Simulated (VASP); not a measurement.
Calculation: optB86b-vdW, VASP's PBE PAW potentials (set 64) (plane waves; VASP).

A VASP calculation is set up with these files.

INCAR:
```
AGGAC = 0.0
ALGO = Normal
ISMEAR = 1
ENCUT = 520
PREC = Accurate
SYSTEM = Gd
LASPH = T   # aspherical one-centre terms
GGA = MK
IBRION = 2
LWAVE = F
NELM = 100   # most electronic steps
NSW = 30
LCHARG = F
PARAM2 = 1.0
PARAM1 = 0.1234
EDIFFG = -0.01   # ionic stop
EDIFF = 1E-7
SIGMA = 0.1   # width (eV)
ISIF = 4   # ions and shape, fixed volume
LMAXMIX = 6   # l cut-off of mixed one-centre charges
LREAL = F
LUSE_VDW = T
```

File POSCAR:
```
Gd
1
    1.8295240572    -3.1688284081     0.0000000000
    1.8295240572     3.1688284081     0.0000000000
    0.0000000000     0.0000000000     5.7560396546
Gd
2
Direct
  0.3333330000   0.6666670000   0.2500000000
  0.6666670000   0.3333330000   0.7500000000
```

KPOINTS:
```
Automatic mesh
0
Gamma
12 12 7
0 0 0
```

POTCAR, in this order: Gd_3 (PBE.64 set). Program: vasp_std.

The run wrote:

OSZICAR:
```
       N       E                     dE             d eps       ncg     rms          rms(c)
DAV:   1     0.449151565331E+02    0.44915E+02   -0.88693E+03  1976   0.122E+03
DAV:   2    -0.222450315901E+01   -0.47140E+02   -0.46061E+02  2161   0.235E+02
DAV:   3    -0.416890983348E+01   -0.19444E+01   -0.18330E+01  2709   0.280E+01
DAV:   4    -0.420800457058E+01   -0.39095E-01   -0.38939E-01  2344   0.404E+00
DAV:   5    -0.420916968211E+01   -0.11651E-02   -0.11648E-02  2960   0.546E-01    0.221E+01
DAV:   6    -0.421620592652E+01   -0.70362E-02   -0.20314E-02  2276   0.115E+00    0.132E+01
DAV:   7    -0.422825180072E+01   -0.12046E-01   -0.37935E-02  2142   0.158E+00    0.208E-01
DAV:   8    -0.422813396858E+01    0.11783E-03   -0.20188E-03  2376   0.323E-01    0.665E-02
DAV:   9    -0.422817374021E+01   -0.39772E-04   -0.22794E-04  2491   0.107E-01    0.372E-02
DAV:  10    -0.422817077055E+01    0.29697E-05   -0.41346E-05  2323   0.454E-02    0.481E-02
DAV:  11    -0.422817303383E+01   -0.22633E-05   -0.77567E-06  2366   0.181E-02    0.185E-03
DAV:  12    -0.422817321394E+01   -0.18012E-06   -0.48091E-07  2968   0.427E-03    0.456E-03
DAV:  13    -0.422817318309E+01    0.30849E-07   -0.25270E-08  1413   0.124E-03
   1 F= -.42281732E+01 E0= -.42278588E+01  d E =-.422817E+01
```

OUTCAR:
```
------------------------ aborting loop because EDIFF is reached ----------------------------------------
  FORCE on cell =-STRESS in cart. coord.  units (eV):
  Direction    XX          YY          ZZ          XY          YZ          ZX
  --------------------------------------------------------------------------------------
  Total       -0.9403750     -0.9403749     -0.9669430     -0.0000000     -0.0000000      0.0000000
  in kB      -22.5746510    -22.5746479    -23.2124420     -0.0000000     -0.0000000      0.0000000
  external PRESSURE =     -22.7872470 kB  Pullay stress =       0.0000000 kB
  volume of cell :       66.74
      direct lattice vectors                 reciprocal lattice vectors
     1.829524057 -3.168828408  0.000000000     0.273295122 -0.157787023  0.000000000
     1.829524057  3.168828408  0.000000000     0.273295122  0.157787023  0.000000000
     0.000000000  0.000000000  5.756039655     0.000000000  0.000000000  0.173730561
 POSITION                                       TOTAL-FORCE (eV/Angst)
 -----------------------------------------------------------------------------------
      1.82952      1.05628      1.43901        -0.000000     -0.000000      0.000000
      1.82952     -1.05628      4.31703         0.000000      0.000000      0.000000
 -----------------------------------------------------------------------------------
    total drift:                                0.000000      0.000116     -0.000011
  FREE ENERGIE OF THE ION-ELECTRON SYSTEM (eV)
  ---------------------------------------------------
  free  energy   TOTEN  =        -4.2281731831 eV

  energy  without entropy=       -4.2272301701  energy(sigma->0) =       -4.22785885

 reached required accuracy - stopping structural energy minimisation
```
(Selected blocks of OUTCAR.)

**OUTCAR**
```
 val. band max:        3.0807079716   @ k =   0.2500   0.2500   0.4286

 cond. band min:       3.0867581909   @ k =   0.5000  -0.0000   0.1429


 Fermi energy:         3.0835724056

 k-point     1 :       0.0000    0.0000    0.0000
  band No.  band energies     occupation
      1     -19.2209      2.00000
      2     -18.6054      2.00000
      3     -18.6054      2.00000
      4     -18.4906      2.00000
      5     -18.4906      2.00000
      6     -18.4477      2.00000
      7      -1.6223      2.00000
      8       1.0239      2.00000
      9       4.5561     -0.00000
     10       4.7398     -0.00000
     11       4.7398     -0.00000
     12       5.0487     -0.00000
     13       5.4107      0.00000

 k-point     2 :       0.0833    0.0000    0.0000
  band No.  band energies     occupation
      1     -19.2051      2.00000
      2     -18.6387      2.00000
      3     -18.6166      2.00000
      4     -18.5260      2.00000
      5     -18.4949      2.00000
      6     -18.4552      2.00000
      7      -1.4583      2.00000
      8       1.1814      2.00000
      9       4.3143     -0.00000
     10       4.3570     -0.00000
     11       4.8954     -0.00000
     12       5.2197      0.00000
     13       5.3478      0.00000

 k-point     3 :       0.1667   -0.0000    0.0000
  band No.  band energies     occupation
      1     -19.1597      2.00000
      2     -18.7299      2.00000
      3     -18.6464      2.00000
      4     -18.6199      2.00000
      5     -18.5075      2.00000
      6     -18.4777      2.00000
      7      -0.9928      2.00000
      8       1.5954      2.00000
      9       3.7376     -0.00000
     10       3.8034     -0.00000
     11       4.8258     -0.00000
     12       5.3556      0.00000
     13       5.3621      0.00000

 k-point     4 :       0.2500   -0.0000    0.0000
  band No.  band energies     occupation
      1     -19.0908      2.00000
      2     -18.8545      2.00000
      3     -18.7420      2.00000
...
```

The 4f electrons are frozen in the core of the lanthanide potential, so the 4f levels and their magnetism are missing. The run is also not spin-polarised, whereas Gd is a ferromagnetic metal at low temperature.

The compound is Gd in the hcp structure. This cell is one point of a volume scan, at 1.06 of the reference volume.
